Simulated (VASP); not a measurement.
These are PBE GGA, VASP's PBE PAW potentials (set 64) (plane waves; VASP 6.6.1) values and carry that method's errors.

VASP input:

**KPOINTS**
```
Automatic mesh
0
Gamma
5 5 2
0 0 0
```

POSCAR:
```
Cl
1.0
  2.2400000000  -3.1200000000   0.0000000000
  2.2400000000   3.1200000000   0.0000000000
  0.0000000000   0.0000000000   8.2600000000
Cl
4
Cartesian
  3.9307139200  -0.0698536800   7.3640460600
  2.7722688000   0.0196248000   3.3216351000
  1.6896924800  -0.0489684000   4.9546205800
  0.5673248000   0.0991972800   0.8796900000
```

**INCAR**
```
! general
SYSTEM=Cl
PREC  =Accurate
ENCUT =300   ! plane-wave cut-off (eV)
LREAL =.FALSE.   ! projection in real space or not
LASPH =.TRUE.

! electronic loop
EDIFF =1E-6   ! SCF stop (eV)
NELM  =100
ALGO  =Normal   ! blocked Davidson

! smearing
ISMEAR=0
SIGMA =0.05   ! width (eV)

! functional
GGA   =PE

! ions
ISIF  =2   ! forces and stress, cell fixed

! output
LWAVE =.FALSE.
LCHARG=.FALSE.
```

POTCAR, in this order: Cl (PBE.64 set). Program: vasp_std.

### Question
What will the output report for the number of irreducible k-points (NKPTS), largest plane-wave count, number of space-group operations, FFT grid (NGX, NGY, NGZ)?

### Answer

* **number of irreducible k-points (NKPTS)**: 26
* **largest plane-wave count**: 1380
* **number of space-group operations**: 1
* **FFT grid (NGX, NGY, NGZ)**: 24 × 24 × 48

The structure is a typed Cl crystal. The cell was not relaxed at this level, atoms are displaced from their ideal sites.
